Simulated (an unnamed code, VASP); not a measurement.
# One calculation of Ga2SbAs, two programs

POSCAR

```
Ga2SbAs
1.0
    4.1654453782      0.0000000000      0.0000000000
   -2.0827226891      3.6073815156      0.0000000000
    0.0000000000      0.0000000000      7.2249488681
As Sb Ga
1 1 2
Direct
    0.6666666667      0.3333333333     -0.0037034157
    0.3333333333      0.6666666667      0.4973080820
    0.6666666667      0.3333333333      0.6430698386
    0.3333333333      0.6666666667      0.1133254951
```

The input INCAR.step1:

```
SYSTEM = Ga2SbAs
PREC = Accurate ; ENCUT = 520
ISMEAR = -1 ; SIGMA = 0.02
LREAL = .FALSE. ; LASPH = .TRUE.
NELM = 100 ; NBANDS = 26
GGA = PE ; ALGO = Normal
EDIFF = 1E-4 ; LWAVE = .TRUE.
LCHARG = .FALSE.
```

File INCAR.step2:

```
SYSTEM = Ga2SbAs
PREC = Accurate ; ENCUT = 520
EDIFF = 1E-6 ; ISMEAR = -1
SIGMA = 0.02 ; LREAL = .FALSE.
LASPH = .TRUE. ; NELM = 100
ALGO = Normal ; ISIF = 2
LWAVE = .FALSE. ; LCHARG = .FALSE.
METAGGA = R2SCAN ; LMIXTAU = .TRUE.
NBANDS = 26 ; ISTART = 1
```

The input KPOINTS:

```
Automatic mesh
0
G
  12 12 4
  0 0 0
```

Input for the unnamed code:

```yaml
crystal:
  lattice:
    - [4.1654453782, 0.0, 0.0]
    - [-2.0827226891, 3.6073815156, 0.0]
    - [0.0, 0.0, 7.2249488681]
  atoms:
    - { symbol: As, position: [0.6666666667, 0.3333333333, -0.0037034157] }
    - { symbol: Sb, position: [0.3333333333, 0.6666666667, 0.497308082] }
    - { symbol: Ga, position: [0.6666666667, 0.3333333333, 0.6430698386] }
    - { symbol: Ga, position: [0.3333333333, 0.6666666667, 0.1133254951] }
kpoints:
  mp_grid: { grid: [12, 12, 4] }
  band_path:
    path:
      - [0.0, 0.0, 0.0]
      - [0.5, 0.0, 0.0]
      - [0.3333333333, 0.3333333333, 0.0]
      - [0.0, 0.0, 0.5]
      - [0.5, 0.0, 0.5]
      - [0.3333333333, 0.3333333333, 0.5]
      - [0.0, 0.0, 0.2]
    npoints: 1
hamiltonian:
  xc: r2scan
scf:
  occupations: { method: fermi_dirac, width: 0.02 }
  n_extra_bands: 5
output:
  forces: true
  stress: true
  eigenvalues: true
```

Change from the starting cell: uniaxial_z strain +5.2%.

Alike in both runs: task single point; functional r2SCAN; k mesh 12 × 12 × 4; occupations fermi-dirac, width 0.02 eV; no spin polarisation.

```csv
,VASP,unnamed code
version,VASP 6.6.1,unnamed code
potentials or method,"VASP PAW PBE potentials, release 64 (As, Sb, Ga_d)","plane waves, PAW"
plane-wave cutoff (eV),520,500
valence electrons in the cell,36,56
```

|  | VASP | unnamed code | unnamed code less VASP |
| --- | --- | --- | --- |
| pressure (GPa) | -2.7 | -2.7 | -0.04 |
| largest component of the traceless stress (GPa) | 3.36 | 3.36 | 0.000 |
| rms of the force components (eV/Å) | 0.005 | 0.008 | +0.0030 |

Atom by atom the forces differ by 0.009 eV/Å (rms over components). The two sets of potentials don't hold the same shells in valence.

Caveats: the PAW data sets were made with another functional, which shifts forces and pressure a little (VASP). Spin-orbit coupling is left out, which matters for the levels of Sb.

Time and hardware:

- unnamed code: 7.4 s of wall time on 4 threads (processor not recorded), started by `dft run input.yaml --threads 4 --pin off --max-ram 3686MiB --backend cpu --events-out ev --progress --plain --runs-dir out`.

Each time is that of a single run on a host shared with other jobs, which can slow it. A run may also have computed things that aren't shown. The unnamed code was a development build.
